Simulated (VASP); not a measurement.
Level of theory: LDA (Ceperley-Alder, Perdew-Zunger), VASP's LDA PAW potentials (set 64) (plane waves; VASP 6.6.1).

The input files of a VASP run:

**POSCAR**
```
Sb
1
    3.5238111067    -2.0095634556    -0.0551379793
    3.5238111067     2.0095634556    -0.0551379793
    2.4294804374     0.0000000000     3.2490349453
Sb
2
Direct
  0.2502305784   0.2502305784   0.2502305781
  0.7497694216   0.7497694216   0.7497694219
```

### INCAR
```
SYSTEM = Sb
PREC = Accurate; ENCUT = 500; LREAL = .False.
LASPH = .True.
EDIFF = 1E-6; NELM = 100; ALGO = Normal
LMAXMIX = 4
ISMEAR = 1; SIGMA = 0.1
IBRION = 2; NSW = 40; ISIF = 3
EDIFFG = -0.02; PSTRESS = 200
LWAVE = .False.; LCHARG = .False.
```

KPOINTS:
```
Automatic mesh
0
Gamma
11 11 11
0 0 0
```

POTCAR, in this order: Sb (LDA.64 set). Program: vasp_std.

The run wrote:

### OUTCAR
```
 ion  position               nearest neighbor table
   1  0.250  0.250  0.250-   2 2.85   2 2.85   2 2.85   2 2.86   2 2.86   2 2.86
   2  0.750  0.750  0.750-   1 2.85   1 2.85   1 2.85   1 2.86   1 2.86   1 2.86
  LATTYP: Found a trigonal (rhomboedric) cell.
 ALAT       =     4.0569237354
 COS(alpha) =     0.5092703149
 Subroutine PRICEL returns:
 Original cell was already a primitive cell.
 Subroutine GETGRP returns: Found 12 space group operations
The static configuration has the point symmetry D_3d.
The dynamic configuration has the point symmetry D_3d.
 Subroutine INISYM returns: Found 12 space group operations
 Subroutine IBZKPT returns following result:
 Found    146 irreducible k-points:

 Following reciprocal coordinates:
            Coordinates               Weight
  0.000000  0.000000  0.000000      1.000000
  0.090909 -0.000000  0.000000      6.000000
  0.181818 -0.000000  0.000000      6.000000
  0.272727  0.000000  0.000000      6.000000
  0.363636  0.000000  0.000000      6.000000
  0.454545 -0.000000  0.000000      6.000000
  0.090909  0.090909  0.000000      6.000000
  0.181818  0.090909  0.000000     12.000000
...
```

### OSZICAR
```
       N       E                     dE             d eps       ncg     rms          rms(c)
DAV:   1     0.411346737918E+02    0.41135E+02   -0.37222E+03  2628   0.873E+02
DAV:   2    -0.759397246344E+01   -0.48729E+02   -0.47922E+02  3765   0.134E+02
DAV:   3    -0.910110999405E+01   -0.15071E+01   -0.14674E+01  3103   0.291E+01
DAV:   4    -0.911625471678E+01   -0.15145E-01   -0.15121E-01  3496   0.309E+00
DAV:   5    -0.911635009472E+01   -0.95378E-04   -0.95365E-04  3280   0.227E-01    0.448E+00
DAV:   6    -0.908809562626E+01    0.28254E-01   -0.61640E-03  2911   0.511E-01    0.274E+00
DAV:   7    -0.907336666015E+01    0.14729E-01   -0.12323E-02  2690   0.733E-01    0.519E-02
DAV:   8    -0.907327275119E+01    0.93909E-04   -0.41449E-04  2959   0.153E-01    0.184E-02
DAV:   9    -0.907327453159E+01   -0.17804E-05   -0.10085E-05  3606   0.258E-02    0.862E-03
DAV:  10    -0.907327461932E+01   -0.87731E-07   -0.71588E-07  1673   0.620E-03
   1 F= -.32620185E+01 E0= -.32620312E+01  d E =-.326202E+01
```

**OUTCAR**
```
------------------------ aborting loop because EDIFF is reached ----------------------------------------
  FORCE on cell =-STRESS in cart. coord.  units (eV):
  Direction    XX          YY          ZZ          XY          YZ          ZX
  --------------------------------------------------------------------------------------
  Total        5.8309309      5.7754554      5.7815665      0.0000000      0.0000000      0.0183466
  in kB      200.6771275    198.7678841    198.9782035      0.0000000      0.0000000      0.6314147
  external PRESSURE =      -0.5255949 kB  Pullay stress =     200.0000000 kB
  volume of cell :       46.55
      direct lattice vectors                 reciprocal lattice vectors
     3.523811107 -2.009563456 -0.055137979     0.140250850 -0.248810257 -0.104873202
     3.523811107  2.009563456 -0.055137979     0.140250850  0.248810257 -0.104873202
     2.429480437  0.000000000  3.249034945     0.004760274  0.000000000  0.304224185
 POSITION                                       TOTAL-FORCE (eV/Angst)
 -----------------------------------------------------------------------------------
      2.37146      0.00000      0.78541        -0.013174      0.000000     -0.004363
      7.10564      0.00000      2.35335         0.013174      0.000000      0.004363
 -----------------------------------------------------------------------------------
    total drift:                                0.000000     -0.000000      0.000000
  FREE ENERGIE OF THE ION-ELECTRON SYSTEM (eV)
  ---------------------------------------------------
  free  energy   TOTEN  =        -9.0732746193 eV

  energy  without entropy=       -9.0733127575  energy(sigma->0) =       -9.07328733
  enthalpy is  TOTEN    =        -3.2620184860 eV   P V=        5.8112561333

 reached required accuracy - stopping structural energy minimisation
```
(Selected blocks of OUTCAR.)

The crystal is Sb, started from the A7 structure and held in its symmetry. Under this pressure it has become nearly simple cubic, with six neighbours at 2.85 to 2.86 Å. Real antimony takes other structures at this pressure. It was relaxed first under an external pressure of 20 GPa.
